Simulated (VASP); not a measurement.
CdS (zinc blende): the LDA highest Γ mode (no LO-TO splitting) against the volume, with the cell scaled uniformly; LDA's own equilibrium is at 23.903 Å³/atom. VASP (PAW), 400 eV cut-off, 13×13×13 Γ-centred mesh, Gaussian smearing of 0.010 eV, potentials Cd S.  These are the first row's settings; the mesh is finer where the gap is small. Fit ln ω as a straight line in ln V.

| V (Å³/atom) | ln(ω/cm⁻¹) |
|---|---|
| 21.751 | 5.6747 |
| 22.468 | 5.6212 |
| 23.185 | 5.5662 |
| 23.903 | 5.5120 |
| 24.62 | 5.4577 |
| 25.337 | 5.4030 |

Problem. Fit the rows as the text says and predict the value at 21.034.

Solution. The slope is -1.78, a mode Grüneisen parameter of 1.78. The line misses the rows by up to 0.0031 and gives 5.7375 at 21.034. The run gave 5.7291, -0.0084 from the line.

Left out are failed runs and those whose mesh is unfit for this quantity.

The compound is CdS in the zinc blende structure, a metastable form; wurtzite is the usual one.
